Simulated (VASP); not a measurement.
Level of theory: optB88-vdW, VASP's PBE PAW potentials (set 64) (plane waves; VASP).

A VASP calculation is set up with these files.

**INCAR**
```
ENCUT=400   # plane-wave cut-off (eV)
EDIFFG=-0.03
GGA=BO
IBRION=2   # conjugate gradients
LCHARG=.FALSE.
SYSTEM=PbI2 monolayer
ISMEAR=0   # Gaussian
LREAL=.FALSE.   # projection in real space or not
EDIFF=1E-5   # SCF stop (eV)
PARAM1=0.1833333333
SIGMA=0.05   # width (eV)
LUSE_VDW=.TRUE.
NELM=100   # most electronic steps
LWAVE=.TRUE.
ISIF=4   # ions and shape, fixed volume
AGGAC=0.0
ALGO=Normal
LASPH=.TRUE.
NELMIN=4
PARAM2=0.22
PREC=Normal
NSW=50   # most ionic steps
LMAXMIX=4   # l cut-off of mixed one-centre charges
```

**KPOINTS**
```
Regular mesh
0
gamma
  12 12 1
0 0 0
```

**POSCAR**
```
PbI2 monolayer
1
    4.5998302362     0.0000000000     0.0000000000
   -2.2999151180     3.9835700005     0.0000000000
    0.0000000000     0.0000000000    19.9451267798
I Pb
2 1
Direct
  0.6666670000   0.3333330000   0.4052420000
  0.3333330000   0.6666670000   0.5947580000
  0.0000000000   0.0000000000   0.5000000000
```

POTCAR, in this order: I Pb_d (PBE.64 set). Program: vasp_std.

Output of the run:

### OSZICAR
```
       N       E                     dE             d eps       ncg     rms          rms(c)
DAV:   1     0.221263844847E+03    0.22126E+03   -0.89919E+03   748   0.932E+02
DAV:   2     0.219850121962E+02   -0.19928E+03   -0.19646E+03   962   0.267E+02
DAV:   3    -0.667436974556E+00   -0.22652E+02   -0.22380E+02   870   0.101E+02
DAV:   4    -0.147989746934E+01   -0.81246E+00   -0.81174E+00  1032   0.285E+01
DAV:   5    -0.148618953954E+01   -0.62921E-02   -0.62918E-02   966   0.188E+00    0.301E+00
DAV:   6    -0.124553147900E+01    0.24066E+00   -0.66332E-01   828   0.516E+00    0.199E+00
DAV:   7    -0.124284680403E+01    0.26847E-02   -0.24570E-01   864   0.240E+00    0.910E-01
DAV:   8    -0.124401186423E+01   -0.11651E-02   -0.34931E-02   728   0.159E+00    0.277E-01
DAV:   9    -0.124426071290E+01   -0.24885E-03   -0.43009E-03   730   0.474E-01    0.107E-01
DAV:  10    -0.124466756385E+01   -0.40685E-03   -0.52950E-04   732   0.202E-01    0.374E-02
DAV:  11    -0.124509749691E+01   -0.42993E-03   -0.32872E-04   700   0.130E-01    0.159E-02
DAV:  12    -0.124522376067E+01   -0.12626E-03   -0.24838E-04   586   0.122E-01    0.392E-03
DAV:  13    -0.124547829690E+01   -0.25454E-03   -0.63049E-05   644   0.608E-02    0.339E-03
DAV:  14    -0.124557519386E+01   -0.96897E-04   -0.89800E-05   700   0.700E-02    0.396E-03
DAV:  15    -0.124562862341E+01   -0.53430E-04   -0.33907E-05   558   0.466E-02    0.153E-03
DAV:  16    -0.124562310630E+01    0.55171E-05   -0.83106E-05   626   0.719E-02
   1 F= -.12456231E+01 E0= -.12456231E+01  d E =-.124562E+01
       N       E                     dE             d eps       ncg     rms          rms(c)
DAV:   1    -0.124674556410E+01   -0.11169E-02   -0.42059E-02   696   0.146E+00    0.124E-01
DAV:   2    -0.124620928840E+01    0.53628E-03   -0.16692E-03   788   0.414E-01    0.769E-02
DAV:   3    -0.124595713865E+01    0.25215E-03   -0.42563E-04   876   0.230E-01    0.229E-02
DAV:   4    -0.124596818671E+01   -0.11048E-04   -0.63921E-05   796   0.737E-02    0.113E-02
DAV:   5    -0.124598484226E+01   -0.16656E-04   -0.80642E-06   564   0.275E-02    0.653E-03
DAV:   6    -0.124602967651E+01   -0.44834E-04   -0.35905E-06   546   0.218E-02    0.182E-03
DAV:   7    -0.124606636415E+01   -0.36688E-04   -0.26909E-06   532   0.130E-02    0.224E-03
DAV:   8    -0.124612209259E+01   -0.55728E-04   -0.51643E-06   532   0.129E-02    0.733E-04
DAV:   9    -0.124619339999E+01   -0.71307E-04   -0.46154E-06   620   0.141E-02    0.720E-04
DAV:  10    -0.124620926777E+01   -0.15868E-04   -0.67101E-06   678   0.307E-02    0.556E-04
DAV:  11    -0.124623211066E+01   -0.22843E-04   -0.65990E-06   580   0.324E-02    0.422E-04
DAV:  12    -0.124628854308E+01   -0.56432E-04   -0.16070E-05   564   0.388E-02    0.480E-04
DAV:  13    -0.124628265328E+01    0.58898E-05   -0.16456E-05   532   0.375E-02
   2 F= -.12462827E+01 E0= -.12462827E+01  d E =-.659547E-03
       N       E                     dE             d eps       ncg     rms          rms(c)
DAV:   1    -0.125315951939E+01   -0.68710E-02   -0.37990E-01   700   0.437E+00    0.372E-01
DAV:   2    -0.124898493621E+01    0.41746E-02   -0.15376E-02   864   0.110E+00    0.231E-01
DAV:   3    -0.124663642606E+01    0.23485E-02   -0.34569E-03   764   0.512E-01    0.676E-02
DAV:   4    -0.124648003864E+01    0.15639E-03   -0.50489E-04   908   0.218E-01    0.347E-02
DAV:   5    -0.124648936036E+01   -0.93217E-05   -0.37631E-05   776   0.470E-02
   3 F= -.12464894E+01 E0= -.12464894E+01  d E =-.866254E-03
```

File OUTCAR:
```
------------------------ aborting loop because EDIFF is reached ----------------------------------------
  FORCE on cell =-STRESS in cart. coord.  units (eV):
  Direction    XX          YY          ZZ          XY          YZ          ZX
  --------------------------------------------------------------------------------------
  Total       -0.0822283     -0.0822283     -0.0006970     -0.0000000      0.0000000      0.0000000
  in kB       -0.3604796     -0.3604796     -0.0030557     -0.0000000      0.0000000      0.0000000
  external PRESSURE =      -0.2413383 kB  Pullay stress =       0.0000000 kB
  volume of cell :      365.47
      direct lattice vectors                 reciprocal lattice vectors
     4.581599463 -0.000000000 -0.000000000     0.218264387  0.126014998 -0.000000000
    -2.290799732  3.967781686  0.000000000     0.000000000  0.252029995 -0.000000000
     0.000000000  0.000000000 20.104171030     0.000000000 -0.000000000  0.049740922
  FREE ENERGIE OF THE ION-ELECTRON SYSTEM (eV)
  ---------------------------------------------------
  free  energy   TOTEN  =        -1.2464893604 eV

  energy  without entropy=       -1.2464893604  energy(sigma->0) =       -1.24648936

 reached required accuracy - stopping structural energy minimisation
```
(Selected blocks of OUTCAR.)

**CONTCAR**
```
PbI2 monolayer
   1.00000000000000
     4.5815994634248343   -0.0000000000004640   -0.0000000000000000
    -2.2907997316132156    3.9677816861923287    0.0000000000000000
     0.0000000000000001    0.0000000000000000   20.1041710297109475
  I               Pb
     2     1
Direct
     0.6666669999999968    0.3333330000000032    0.4048747089107466
     0.3333330000000032    0.6666669999999968    0.5951252910892534
     0.0000000000000000    0.0000000000000000    0.5000000000000000
```

OUTCAR:
```
 val. band max:       -3.6021610135   @ k =   0.1667   0.0000   0.0000

 cond. band min:      -1.0222079646   @ k =   0.0000   0.0000   0.0000


 Fermi energy:        -3.3571190427

 k-point     1 :       0.0000    0.0000    0.0000
  band No.  band energies     occupation
      1     -19.5355      2.00000
      2     -19.5355      2.00000
      3     -19.5184      2.00000
      4     -19.5144      2.00000
      5     -19.5144      2.00000
      6     -15.3087      2.00000
      7     -14.8341      2.00000
      8     -10.2955      2.00000
      9      -4.6315      2.00000
     10      -4.2717      2.00000
     11      -4.2717      2.00000
     12      -4.0397      2.00000
     13      -4.0397      2.00000
     14      -3.9513      2.00000
     15      -1.0222      0.00000
     16      -0.1389      0.00000
     17      -0.1389      0.00000
     18       1.8631      0.00000

 k-point     2 :       0.0833    0.0000    0.0000
  band No.  band energies     occupation
      1     -19.5372      2.00000
      2     -19.5345      2.00000
      3     -19.5177      2.00000
      4     -19.5152      2.00000
      5     -19.5143      2.00000
      6     -15.2804      2.00000
      7     -14.8179      2.00000
      8     -10.3195      2.00000
      9      -4.6234      2.00000
     10      -4.6108      2.00000
     11      -4.3637      2.00000
     12      -4.2147      2.00000
     13      -4.0244      2.00000
     14      -3.7266      2.00000
     15      -0.8140      0.00000
     16      -0.1976      0.00000
     17      -0.0767      0.00000
     18       1.9947      0.00000

 k-point     3 :       0.1667    0.0000    0.0000
  band No.  band energies     occupation
      1     -19.5425      2.00000
      2     -19.5320      2.00000
      3     -19.5175      2.00000
      4     -19.5150      2.00000
      5     -19.5138      2.00000
      6     -15.1995      2.00000
      7     -14.7740      2.00000
      8     -10.3912      2.00000
      9      -5.0967      2.00000
...
```

Unless said otherwise, spin-orbit coupling is left out, though it shifts the bands of the heavy elements here.

The cell is a sheet with vacuum, built from PbI2 (1T layered).
